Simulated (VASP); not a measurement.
All values below come from PBEsol GGA with spin-orbit coupling, VASP's PBE PAW potentials (set 64) (plane waves; VASP).

A VASP calculation is set up with these files.

**KPOINTS**
```
Automatic
0
Gamma
  11 11 11
```

### POSCAR
```
TaAl3
4.2512950
 -0.4509449474   0.4509449474   1.0000000000
  0.4509449474  -0.4509449474   1.0000000000
  0.4509449474   0.4509449474  -1.0000000000
Ta Al
1 3
Cart
  0.0000000000   0.0000000000   0.0000000000
  0.0000000000   0.0000000000   1.0000000000
 -0.0000000000   0.4509449474   0.5000000000
  0.4509449474   0.0000000000   0.5000000000
```

**INCAR**
```
SYSTEM = TaAl3
PREC = Accurate
ENCUT = 300
EDIFF = 1E-6
NELM = 100
ALGO = Normal
LREAL = .FALSE.
LASPH = .TRUE.
ISMEAR = 0
SIGMA = 0.1
GGA = PS
LMAXMIX = 6
LWAVE = .FALSE.
LCHARG = .FALSE.
ISIF = 2
LSORBIT = .TRUE.
LNONCOLLINEAR = .TRUE.
MAGMOM = 0.0 0.0 0.0 0.0 0.0 0.0 0.0 0.0 0.0 0.0 0.0 0.0
GGA_COMPAT = .FALSE.
LORBIT = 11
```

POTCAR, in this order: Ta_pv Al (PBE.64 set). Program: vasp_ncl.

The resulting files:

File OSZICAR:
```
       N       E                     dE             d eps       ncg     rms          rms(c)
DAV:   1     0.648650872462E+02    0.64865E+02   -0.70581E+03  8080   0.825E+02
DAV:   2    -0.244060364955E+02   -0.89271E+02   -0.86969E+02  8620   0.220E+02
DAV:   3    -0.275114984330E+02   -0.31055E+01   -0.30468E+01  9096   0.379E+01
DAV:   4    -0.275613087058E+02   -0.49810E-01   -0.49612E-01  8676   0.471E+00
DAV:   5    -0.275620750059E+02   -0.76630E-03   -0.76595E-03  8648   0.642E-01    0.155E+01
DAV:   6    -0.269207131926E+02    0.64136E+00   -0.26997E+00  8296   0.111E+01    0.697E+00
DAV:   7    -0.268233763801E+02    0.97337E-01   -0.18415E-01  8080   0.264E+00    0.316E+00
DAV:   8    -0.267982220766E+02    0.25154E-01   -0.30887E-02  8420   0.144E+00    0.468E-01
DAV:   9    -0.267977811197E+02    0.44096E-03   -0.12758E-03  9068   0.237E-01    0.282E-01
DAV:  10    -0.267975372646E+02    0.24386E-03   -0.26025E-04  8712   0.123E-01    0.708E-02
DAV:  11    -0.267975248181E+02    0.12446E-04   -0.12988E-04  8136   0.768E-02    0.196E-02
DAV:  12    -0.267975213263E+02    0.34917E-05   -0.11116E-05  8144   0.307E-02    0.494E-03
DAV:  13    -0.267975211805E+02    0.14584E-06   -0.27938E-07  4544   0.439E-03
   1 F= -.26797521E+02 E0= -.26796059E+02  d E =-.292383E-02  mag=    -0.0000     0.0000    -0.0000
```

File OUTCAR:
```
------------------------ aborting loop because EDIFF is reached ----------------------------------------
  FORCE on cell =-STRESS in cart. coord.  units (eV):
  Direction    XX          YY          ZZ          XY          YZ          ZX
  --------------------------------------------------------------------------------------
  Total       -0.2153460     -0.2153460     -0.1568687      0.0000000     -0.0000000     -0.0000000
  in kB       -5.5204763     -5.5204763     -4.0213887      0.0000000     -0.0000000     -0.0000000
  external PRESSURE =      -5.0207804 kB  Pullay stress =       0.0000000 kB
  volume of cell :       62.50
      direct lattice vectors                 reciprocal lattice vectors
    -1.917100000  1.917100000  4.251295000     0.000000000  0.260810599  0.117611222
     1.917100000 -1.917100000  4.251295000     0.260810599  0.000000000  0.117611222
     1.917100000  1.917100000 -4.251295000     0.260810599  0.260810599  0.000000000
 POSITION                                       TOTAL-FORCE (eV/Angst)
 -----------------------------------------------------------------------------------
      0.00000      0.00000      0.00000         0.000000     -0.000000     -0.000000
      0.00000      0.00000      4.25129         0.000000     -0.000000     -0.000000
     -0.00000      1.91710      2.12565        -0.000000      0.000000      0.000000
      1.91710     -0.00000      2.12565        -0.000000      0.000000      0.000000
 -----------------------------------------------------------------------------------
    total drift:                               -0.000000      0.000000      0.000000
  FREE ENERGIE OF THE ION-ELECTRON SYSTEM (eV)
  ---------------------------------------------------
  free  energy   TOTEN  =       -26.7975211805 eV

  energy  without entropy=      -26.7945973482  energy(sigma->0) =      -26.79605926

 total charge

# of ion       s       p       d       tot
------------------------------------------
    1        0.287   6.135   2.569   8.990
    2        0.440   0.398   0.000   0.838
    3        0.395   0.423   0.000   0.818
    4        0.395   0.423   0.000   0.818
--------------------------------------------------
tot          1.517   7.378   2.569  11.463

 magnetization (x)

# of ion       s       p       d       tot
------------------------------------------
    1       -0.000  -0.000  -0.000  -0.000
    2       -0.000   0.000   0.000  -0.000
    3        0.000   0.000   0.000   0.000
    4       -0.000   0.000   0.000   0.000
--------------------------------------------------
tot         -0.000   0.000  -0.000   0.000

 magnetization (y)

# of ion       s       p       d       tot
------------------------------------------
    1       -0.000   0.000   0.000  -0.000
    2       -0.000   0.000   0.000  -0.000
    3        0.000  -0.000   0.000  -0.000
    4        0.000  -0.000   0.000  -0.000
--------------------------------------------------
tot          0.000  -0.000   0.000  -0.000

 magnetization (z)

# of ion       s       p       d       tot
------------------------------------------
    1       -0.000   0.000   0.000  -0.000
    2        0.000   0.000   0.000   0.000
    3        0.000   0.000   0.000   0.000
    4        0.000   0.000   0.000   0.000
--------------------------------------------------
tot          0.000   0.000   0.000   0.000

 Ion:    1  E_soc:     -1.4124835

 Ion:    2  E_soc:     -0.0004121

 Ion:    3  E_soc:     -0.0005252

 Ion:    4  E_soc:     -0.0005252
```
(Selected blocks of OUTCAR.)

At this cut-off the stress carries a Pulay error, which pulls relaxed volumes low.

The structure comes from a computed database's TaAl3 entry; how it stands against other phases isn't given here. The cell was not relaxed at this level. The run is one of a series of settings (GGA_COMPAT = .FALSE., LNONCOLLINEAR = .TRUE., LSORBIT = .TRUE., MAGMOM = 0.0 0.0 0.0 0.0 0.0 0.0 0.0 0.0 0.0 0.0 0.0 0.0, program vasp_ncl against the base run), some of them coarse on purpose.
